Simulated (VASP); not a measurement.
# CaO (I4/mmm) in VASP: single point with r2SCAN

Aim: the single point of CaO with r2SCAN.

All numbers are computed with VASP 6.6.1; they aren't measurements. Logs are shortened: lines on timing, memory, paths and dates and some standing lists are left out, and cuts for length are marked.

## 1. The cell of the first run

It takes space group I4/mmm (No. 139, tetragonal). The conventional cell has a = 3.373 Å, b = 3.373 Å, c = 4.807 Å, α = 90.00°, β = 90.00°, γ = 90.00°. Within 3.2 Å of O (site symmetry 4/mmm) lie 6 Ca at 2.39 to 2.40 Å. Within 3.2 Å of Ca (site symmetry 4/mmm) lie 6 O at 2.39 to 2.40 Å.

## 2. Single point, r2SCAN

Input file POSCAR:

```
CaO
1.0
    3.3730000000      0.0000000000      0.0000000000
    0.0000000000      3.3730000000      0.0000000000
    0.0000000000      0.0000000000      4.8068403008
O Ca
2 2
Direct
    0.0000000000      0.0000000000      0.0000000000
    0.5000000000      0.5000000000      0.5000000000
    0.5000000000      0.5000000000      0.0000000000
    0.0000000000      0.0000000000      0.5000000000
```

Input file INCAR.step1:

```
SYSTEM = CaO
PREC = Accurate
ENCUT = 520
ISMEAR = 0
SIGMA = 0.01
LREAL = .FALSE.
LASPH = .TRUE.
NELM = 80
NBANDS = 24
GGA = PE
ALGO = Normal
EDIFF = 1E-4
LWAVE = .TRUE.
LCHARG = .FALSE.
```

Input file INCAR.step2:

```
SYSTEM = CaO
PREC = Accurate
ENCUT = 520
EDIFF = 1E-7
ISMEAR = 0
SIGMA = 0.01
LREAL = .FALSE.
LASPH = .TRUE.
NELM = 80
ALGO = Normal
ISIF = 2
LWAVE = .FALSE.
LCHARG = .FALSE.
METAGGA = R2SCAN
LMIXTAU = .TRUE.
NBANDS = 24
ISTART = 1
```

Input file KPOINTS:

```
regular mesh
0
G
  8 8 6
  0 0 0
```

Potentials or basis: VASP PAW PBE potentials, release 64 (O, Ca_sv).

On the command line:

```console
$ cat potpaw_PBE.64/O/POTCAR potpaw_PBE.64/Ca_sv/POTCAR > POTCAR
$ cp INCAR.step1 INCAR
$ mpirun -np 1 vasp_std > vasp.out
$ cp INCAR.step2 INCAR
$ mpirun -np 1 vasp_std > vasp.out
```

OUTCAR:

```text
SYSTEM = CaO
   PREC = Accurate
   ENCUT = 520
   EDIFF = 1E-7
   ISMEAR = 0
   LREAL = .FALSE.
   LASPH = .TRUE.
   NELM = 80
   ISIF = 2
   METAGGA = R2SCAN
   ISTART = 1

 ion  position               nearest neighbor table
   1  0.000  0.000  0.000-   3 2.39   3 2.39   3 2.39   3 2.39   4 2.40   4 2.40
   2  0.500  0.500  0.500-   4 2.39   4 2.39   4 2.39   4 2.39   3 2.40   3 2.40
   3  0.500  0.500  0.000-   1 2.39   1 2.39   1 2.39   1 2.39   2 2.40   2 2.40
   4  0.000  0.000  0.500-   2 2.39   2 2.39   2 2.39   2 2.39   1 2.40   1 2.40

  LATTYP: Found a simple tetragonal cell.
 ALAT       =     3.3730000000
 C/A-ratio  =     1.4250934779

  Lattice vectors:

 A1 = (   3.3730000000,   0.0000000000,   0.0000000000)
 A2 = (   0.0000000000,   3.3730000000,   0.0000000000)
 A3 = (   0.0000000000,   0.0000000000,   4.8068403008)

Analysis of symmetry for initial positions (statically):
=====================================================================
 Subroutine PRICEL returns following result:

  LATTYP: Found a body centered tetragonal cell.
 ALAT       =     3.3730000000
 C/A-ratio  =     1.4250934779

  Lattice vectors:

 A1 = (   1.6865000000,  -1.6865000000,  -2.4034201504)
 A2 = (  -1.6865000000,   1.6865000000,  -2.4034201504)
 A3 = (   1.6865000000,   1.6865000000,   2.4034201504)

   2 primitive cells build up your supercell.

 Routine SETGRP: Setting up the symmetry group for a
 simple tetragonal supercell.

 Subroutine GETGRP returns: Found 16 space group operations
 (whereof 16 operations were pure point group operations)
 out of a pool of 16 trial point group operations.

The static configuration has the point symmetry D_4h.

Analysis of symmetry for dynamics (positions and initial velocities):
=====================================================================
 Subroutine PRICEL returns following result:

  LATTYP: Found a body centered tetragonal cell.
 ALAT       =     3.3730000000
 C/A-ratio  =     1.4250934779

  Lattice vectors:

 A1 = (   1.6865000000,  -1.6865000000,  -2.4034201504)
 A2 = (  -1.6865000000,   1.6865000000,  -2.4034201504)
 A3 = (   1.6865000000,   1.6865000000,   2.4034201504)

   2 primitive cells build up your supercell.

 Routine SETGRP: Setting up the symmetry group for a
 simple tetragonal supercell.

 Subroutine GETGRP returns: Found 16 space group operations
 (whereof 16 operations were pure point group operations)
 out of a pool of 16 trial point group operations.

The dynamic configuration has the point symmetry D_4h.

 Subroutine INISYM returns: Found 16 space group operations
 (whereof 16 operations are pure point group operations),
 and found     2 'primitive' translations

----------------------------------------------------------------------------------------

                                     Primitive cell

  volume of cell :      27.3440

  direct lattice vectors                    reciprocal lattice vectors
     1.686500000 -1.686500000 -2.403420150     0.296471983  0.000000000 -0.208036868
    -1.686500000  1.686500000 -2.403420150     0.000000000  0.296471983 -0.208036868
     1.686500000  1.686500000  2.403420150     0.296471983  0.296471983  0.000000000

  length of vectors
     3.385999545  3.385999545  3.385999545     0.362180860  0.362180860  0.419274700

  position of ions in fractional coordinates (direct lattice)
     0.000000000  0.000000000  0.000000000
     0.500000000  0.500000000  0.000000000

  ion indices of the primitive-cell ions
   primitive index   ion index
                 1           1
                 2           4

----------------------------------------------------------------------------------------

 KPOINTS: regular mesh

Automatic generation of k-mesh.
 Grid dimensions read from file:
 generate k-points for:    8    8    6

 Generating k-lattice:

  Cartesian coordinates                     Fractional coordinates (reciprocal lattice)
     0.037058998  0.000000000  0.000000000     0.125000000  0.000000000  0.000000000
     0.000000000  0.037058998  0.000000000     0.000000000  0.125000000  0.000000000
     0.000000000  0.000000000  0.034672811     0.000000000  0.000000000  0.166666667

  Length of vectors
     0.037058998  0.037058998  0.034672811

  Shift w.r.t. Gamma in fractional coordinates (k-lattice)
     0.000000000  0.000000000  0.000000000

 Subroutine IBZKPT returns following result:
 ===========================================

 Found     60 irreducible k-points:

 Following reciprocal coordinates:
            Coordinates               Weight
  0.000000  0.000000  0.000000      1.000000
  0.125000  0.000000  0.000000      4.000000
  0.250000  0.000000  0.000000      4.000000
  0.375000  0.000000  0.000000      4.000000
  0.500000  0.000000  0.000000      2.000000
  0.125000  0.125000  0.000000      4.000000
[... 16 lines left out ...]
  0.375000  0.125000  0.166667     16.000000
  0.500000  0.125000  0.166667      8.000000
 [... further k-points ...]
   k-points           NKPTS =     60   k-points in BZ     NKDIM =     60   number of bands    NBANDS=     24
   number of dos      NEDOS =    301   number of ions     NIONS =      4
   total plane-waves  NPLWV =  28224
   dimension x,y,z NGX =    28 NGY =   28 NGZ =   36
   dimension x,y,z NGXF=    56 NGYF=   56 NGZF=   72
   ions per type =               2   2
   NGX,Y,Z   is equivalent  to a cutoff of  13.80, 13.80, 12.45 a.u.
   NGXF,Y,Z  is equivalent  to a cutoff of  27.60, 27.60, 24.90 a.u.
 SYSTEM =  CaO
   PREC   = accura    normal or accurate (medium, high low for compatibility)
   ISTART =      1    job   : 0-new  1-cont  2-samecut
   ICHARG =      0    charge: 1-file 2-atom 10-const
   ISPIN  =      1    spin polarized calculation?
   LNONCOLLINEAR =      F non collinear calculations
   LSORBIT =      F    spin-orbit coupling
   LASPH  =      T    aspherical Exc in radial PAW
   ENCUT  =  520.0 eV  38.22 Ry    6.18 a.u.   6.27  6.27  8.94*2*pi/ulx,y,z
   NELM   =     80;   NELMIN=  2; NELMDL=  0     # of ELM steps
   EDIFF  = 0.1E-06   stopping-criterion for ELM
   LREAL  =      F    real-space projection
   EDIFFG = 0.1E-05   stopping-criterion for IOM
   NSW    =      0    number of steps for IOM
   IBRION =     -1    ionic relax: 0-MD 1-quasi-New 2-CG
   NFREE  =      0    steps in history (QN), initial steepest desc. (CG)
   ISIF   =      2    stress and relaxation
   ISYM   =      2    0-nonsym 1-usesym 2-fastsym
   POTIM  = 0.5000    time-step for ionic-motion
   TEBEG  =    0.0;   TEEND  =   0.0 temperature during run
   PSTRESS=    0.0 pullay stress
   NELECT =      32.0000    total number of electrons
   NUPDOWN=      -1.0000    fix difference up-down
   EMIN   =  10.00;   EMAX   =-10.00  energy-range for DOS
   EFERMI =   0.00;   METHOD = LEGACY
   ISMEAR =     0;   SIGMA  =   0.01  broadening in eV -4-tet -1-fermi 0-gaus
   EFERMI_NEDOS =   21; number of points for ismear=-14 and -15
   IALGO  =     38    algorithm
   IMIX   =      4    mixing-type and parameters
     AMIX     =   0.40;   BMIX     =  1.00
     AMIX_MAG =   1.60;   BMIX_MAG =  1.00
  volume/ion in A,a.u.               =      13.67        92.26
  Fermi-wavevector in a.u.,A,eV,Ry     =   1.369286  2.587575 25.510148  1.874943
  Thomas-Fermi vector in A             =   2.495174
   LORBIT       =      0    0 simple, 1 ext, 2 COOP (PROOUT), +10 PAW based schemes
   METAGGA = R2SCAN    functional components
   LHFCALC =     F    Hartree Fock is set to
   AEXX    =    0.0000 exact exchange contribution
   IVDW    =     0    specifies the selected vdW correction
   LEPSILON=     F    determine dielectric tensor
   LRPA    =     F    only Hartree local field effects (RPA)
 non-spin polarized calculation
 Gauss-broadening in eV      SIGMA  =   0.01
  energy-cutoff  :      520.00
  volume of cell :       54.69
 maximum number of plane-waves:      1492
 NGX is ok and might be reduce to    28
   NGX = 13   NGY = 13   NGZ = 17

 number of electron      31.9999992 magnetization

 Free energy of the ion-electron system (eV)
  ---------------------------------------------------
  ext. energy  EPLUGINS =         0.00000000
  ---------------------------------------------------
  free energy    TOTEN  =       -38.90054972 eV

  energy without entropy =      -38.90054972  energy(sigma->0) =      -38.90054972

 E-fermi :   2.1825     XC(G=0): -11.1541

 val. band max:        2.1069357034   @ k =   0.0000   0.0000   0.0000
 cond. band min:       6.2757481800   @ k =   0.5000   0.5000   0.0000
 fundamental gap:      4.1688124767
 Fermi energy:         2.1825048493

 k-point     1 :       0.0000    0.0000    0.0000
  band No.  band energies     occupation
      1     -36.8922      2.00000
      2     -36.7538      2.00000
      3     -17.4024      2.00000
      4     -17.0040      2.00000
      5     -17.0040      2.00000
      6     -16.7771      2.00000
[... 16 lines left out ...]
     23      10.6491      0.00000
     24      10.9700      0.00000

 k-point     2 :       0.1250    0.0000    0.0000
  band No.  band energies     occupation
      1     -36.8814      2.00000
      2     -36.7534      2.00000
      3     -17.3735      2.00000
      4     -17.1403      2.00000
      5     -16.9856      2.00000
      6     -16.9492      2.00000
[... 16 lines left out ...]
     23      10.9972      0.00000
     24      11.1594      0.00000

 k-point     3 :       0.2500    0.0000    0.0000
  band No.  band energies     occupation
      1     -36.8529      2.00000
      2     -36.7547      2.00000
      3     -17.4252      2.00000
      4     -17.3061      2.00000
      5     -17.2933      2.00000
      6     -16.9373      2.00000
[... 16 lines left out ...]
     23      11.3506      0.00000
     24      11.4810      0.00000
[... 514 lines left out ...]
 k-point    23 :       0.3750    0.1250    0.1667
  band No.  band energies     occupation
      1     -36.8062      2.00000
      2     -36.7635      2.00000
      3     -17.7115      2.00000
      4     -17.6663      2.00000
      5     -17.0792      2.00000
      6     -16.9253      2.00000
[... 16 lines left out ...]
     23      11.6921      0.00000
     24      11.7630      0.00000

 k-point    24 :       0.5000    0.1250    0.1667
  band No.  band energies     occupation
      1     -36.7793      2.00000
      2     -36.7793      2.00000
      3     -17.7720      2.00000
      4     -17.7720      2.00000
      5     -16.9853      2.00000
      6     -16.9853      2.00000
[... 16 lines left out ...]
     23      11.5615      0.00000
     24      11.5615      0.00000

 [... further k-points ...]

------------------------ aborting loop because EDIFF is reached ----------------------------------------

  FORCE on cell =-STRESS in cart. coord.  units (eV):
  Direction    XX          YY          ZZ          XY          YZ          ZX
  --------------------------------------------------------------------------------------
  -------------------------------------------------------------------------------------
  Total        0.8686685      0.8686685      0.3717527      0.0000000      0.0000000      0.0000000
  in kB       25.4490915     25.4490915     10.8911146      0.0000000      0.0000000      0.0000000
  external PRESSURE =      20.5964325 kB  Pullay stress =       0.0000000 kB

 VOLUME and BASIS-vectors are now :
 -----------------------------------------------------------------------------
  energy-cutoff  :      520.00
  volume of cell :       54.69
      direct lattice vectors                 reciprocal lattice vectors
     3.373000000  0.000000000  0.000000000     0.296471983  0.000000000  0.000000000
     0.000000000  3.373000000  0.000000000     0.000000000  0.296471983  0.000000000
     0.000000000  0.000000000  4.806840301     0.000000000  0.000000000  0.208036868

 POSITION                                       TOTAL-FORCE (eV/Angst)
 -----------------------------------------------------------------------------------
      0.00000      0.00000      0.00000         0.000000      0.000000     -0.000000
      1.68650      1.68650      2.40342         0.000000      0.000000      0.000000
      1.68650      1.68650      0.00000        -0.000000     -0.000000     -0.000000
      0.00000      0.00000      2.40342         0.000000      0.000000     -0.000000
 -----------------------------------------------------------------------------------
    total drift:                                0.000000      0.000000      0.000000

  FREE ENERGIE OF THE ION-ELECTRON SYSTEM (eV)
  ---------------------------------------------------
  free  energy   TOTEN  =       -38.9005497225 eV

  energy  without entropy=      -38.9005497225  energy(sigma->0) =      -38.90054972
```

Wall time 3 min (1 thread of Intel Xeon Platinum 8559C (Emerald Rapids), shared host); peak memory 0.21 GiB.

What came out:

```yaml
Free_energy: -38.9005 eV
Pressure: 2.1 GPa
Band_gap_on_the_k_mesh: 4.17 eV
```

Caveat: the PAW data sets were made with another functional, which shifts forces and pressure a little.
